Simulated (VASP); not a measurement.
These are PBE GGA + U (Dudarev), VASP's PBE PAW potentials (set 64) (plane waves; VASP 6.6.1) values and carry that method's errors.

The input files of a VASP run:

**KPOINTS**
```
Regular mesh
0
G
  9 9 5
```

File POSCAR:
```
MnAs
1
    1.9072440000    -3.1406900000     0.0000000000
    1.9072440000     3.1406900000     0.0000000000
    0.0000000000     0.0000000000     5.7573900000
Mn As
2 2
Direct
  0.0000000000   0.0000000000   0.5000000000
  0.0000000000   0.0000000000   0.0000000000
  0.3333330000   0.6666670000   0.2500000000
  0.6932610000   0.3599270000   0.7500000000
```

### INCAR
```
# general
SYSTEM     =  MnAs
PREC       =  Accurate
ENCUT      =  400   # plane-wave cut-off (eV)
LREAL      =  F   # projection in real space or not
LASPH      =  T   # aspherical one-centre terms

# electronic loop
EDIFF      =  1E-6
NELM       =  100
ALGO       =  Normal   # blocked Davidson
LMAXMIX    =  2

# smearing
ISMEAR     =  1   # Methfessel-Paxton
SIGMA      =  0.1   # width (eV)

# functional
GGA        =  PE   # PBE

# spin
ISPIN      =  2   # spin-polarised
MAGMOM     =  2*3.6 2*0.0

# DFT+U
LDAU       =  T
LDAUTYPE   =  2   # Dudarev
LDAUL      =  2 -1
LDAUU      =  5.0 0
LDAUJ      =  0 0
LDAUPRINT  =  1

# ions
ISIF       =  2   # forces and stress, cell fixed

# output
LWAVE      =  F
LCHARG     =  F
LORBIT     =  10
```

POTCAR, in this order: Mn_pv As (PBE.64 set). Program: vasp_std.

The resulting files:

OSZICAR:
```
       N       E                     dE             d eps       ncg     rms          rms(c)
DAV:   1     0.300583035142E+03    0.30058E+03   -0.17458E+04 14432   0.122E+03
DAV:   2    -0.437683276618E+01   -0.30496E+03   -0.29288E+03 13070   0.366E+02
DAV:   3    -0.215153807676E+02   -0.17139E+02   -0.16750E+02 14754   0.933E+01
DAV:   4    -0.218828714535E+02   -0.36749E+00   -0.36509E+00 14080   0.129E+01
DAV:   5    -0.218875959498E+02   -0.47245E-02   -0.47230E-02 14544   0.172E+00    0.156E+01
DAV:   6    -0.231374271849E+02   -0.12498E+01   -0.29607E+01 13424   0.574E+01    0.203E+01
DAV:   7    -0.230912355152E+02    0.46192E-01   -0.38853E+00 13354   0.213E+01    0.846E+00
DAV:   8    -0.230675458325E+02    0.23690E-01   -0.53399E-01 15026   0.724E+00    0.454E+00
DAV:   9    -0.230613464428E+02    0.61994E-02   -0.10507E-01 14160   0.250E+00    0.112E+00
DAV:  10    -0.230638011345E+02   -0.24547E-02   -0.48160E-02 14010   0.209E+00    0.223E-01
DAV:  11    -0.230649497793E+02   -0.11486E-02   -0.30636E-03 13354   0.447E-01    0.104E-01
DAV:  12    -0.230649049825E+02    0.44797E-04   -0.15079E-04 14850   0.117E-01    0.413E-02
DAV:  13    -0.230648953302E+02    0.96524E-05   -0.13990E-04 13456   0.551E-02    0.248E-02
DAV:  14    -0.230648994700E+02   -0.41399E-05   -0.96933E-06 13518   0.244E-02    0.133E-02
DAV:  15    -0.230648983826E+02    0.10875E-05   -0.43458E-06 13148   0.111E-02    0.510E-03
DAV:  16    -0.230648980224E+02    0.36018E-06   -0.67815E-07  7004   0.568E-03
   1 F= -.23064898E+02 E0= -.23064841E+02  d E =-.171301E-03  mag=     8.0416
```

**OUTCAR**
```
------------------------ aborting loop because EDIFF is reached ----------------------------------------
  FORCE on cell =-STRESS in cart. coord.  units (eV):
  Direction    XX          YY          ZZ          XY          YZ          ZX
  --------------------------------------------------------------------------------------
  Total        4.3298148      6.5306144      6.2543432      0.5810364      0.0000000      0.0000000
  in kB      100.5756678    151.6972295    145.2798288     13.4966804      0.0000000      0.0000000
  external PRESSURE =     132.5175754 kB  Pullay stress =       0.0000000 kB
  volume of cell :       68.97
      direct lattice vectors                 reciprocal lattice vectors
     1.907244000 -3.140690000  0.000000000     0.262158381 -0.159200685  0.000000000
     1.907244000  3.140690000  0.000000000     0.262158381  0.159200685  0.000000000
     0.000000000  0.000000000  5.757390000     0.000000000  0.000000000  0.173689814
 POSITION                                       TOTAL-FORCE (eV/Angst)
 -----------------------------------------------------------------------------------
      0.00000      0.00000      2.87870         0.349157      0.038436     -0.047737
      0.00000      0.00000      0.00000         0.349157      0.038436      0.047737
      1.90724      1.04690      1.43935        -0.003796     -0.325740      0.000000
      2.00869     -1.04690      4.31804        -0.694518      0.248867      0.000000
 -----------------------------------------------------------------------------------
    total drift:                               -0.000056     -0.000007     -0.000000
  FREE ENERGIE OF THE ION-ELECTRON SYSTEM (eV)
  ---------------------------------------------------
  free  energy   TOTEN  =       -23.0648980224 eV

  energy  without entropy=      -23.0647267216  energy(sigma->0) =      -23.06484092

 total charge

# of ion       s       p       d       tot
------------------------------------------
    1        0.293   6.265   4.941  11.499
    2        0.293   6.265   4.941  11.499
    3        1.243   1.583   0.036   2.861
    4        1.243   1.585   0.036   2.863
--------------------------------------------------
tot          3.072  15.697   9.952  28.721

 magnetization (x)

# of ion       s       p       d       tot
------------------------------------------
    1        0.046   0.035   4.167   4.248
    2        0.046   0.035   4.167   4.248
    3        0.016  -0.268   0.010  -0.242
    4        0.016  -0.268   0.010  -0.243
--------------------------------------------------
tot          0.125  -0.467   8.354   8.011
```
(Selected blocks of OUTCAR.)

**OUTCAR**
```
 val. band max:        6.9458268061   @ k =   0.1111   0.2222  -0.4000

 cond. band min:       6.9544823734   @ k =   0.3333   0.1111   0.0000


 Fermi energy:         6.9473235599

 spin component 1

 k-point     1 :       0.0000    0.0000    0.0000
  band No.  band energies     occupation
      1     -43.9402      1.00000
      2     -43.9137      1.00000
      3     -43.9076      1.00000
      4     -43.8951      1.00000
      5     -43.8926      1.00000
      6     -43.8488      1.00000
      7      -6.1972      1.00000
      8      -3.6786      1.00000
      9      -0.1249      1.00000
     10       0.6763      1.00000
     11       0.7209      1.00000
     12       0.8428      1.00000
     13       1.2935      1.00000
     14       1.3786      1.00000
     15       1.5203      1.00000
     16       1.6285      1.00000
     17       2.1513      1.00000
     18       2.2003      1.00000
     19       3.6439      1.00000
     20       7.2600     -0.00005
     21       7.7199     -0.00000
     22       8.3909     -0.00000
     23       8.6790     -0.00000
     24       9.0243      0.00000
     25      10.4445      0.00000
     26      11.4735      0.00000

 k-point     2 :       0.1111    0.0000    0.0000
  band No.  band energies     occupation
      1     -43.9404      1.00000
      2     -43.9143      1.00000
      3     -43.9083      1.00000
      4     -43.8952      1.00000
      5     -43.8927      1.00000
      6     -43.8486      1.00000
      7      -6.0524      1.00000
      8      -3.6770      1.00000
      9       0.0282      1.00000
     10       0.6783      1.00000
     11       0.7684      1.00000
     12       0.8840      1.00000
     13       1.2618      1.00000
     14       1.3770      1.00000
     15       1.4936      1.00000
     16       1.6518      1.00000
     17       2.1195      1.00000
     18       2.1951      1.00000
     19       3.6407      1.00000
     20       6.3183      1.00000
...
```

The moments were started parallel, and other spin orders were not tried in this run.

The compound is MnAs in a distorted NiAs type structure. The cell was not relaxed at this level: its lattice is strained off hexagonal in the plane, and one As atom is displaced from its ideal site. The forces and the uneven stress are those of this distorted cell. The run is one of a series of settings (LDAU = .TRUE., LDAUJ = 0 0, LDAUL = 2 -1, LDAUTYPE = 2, LDAUU = 5.0 0, LMAXMIX = 2 against the base run), some of them coarse on purpose.
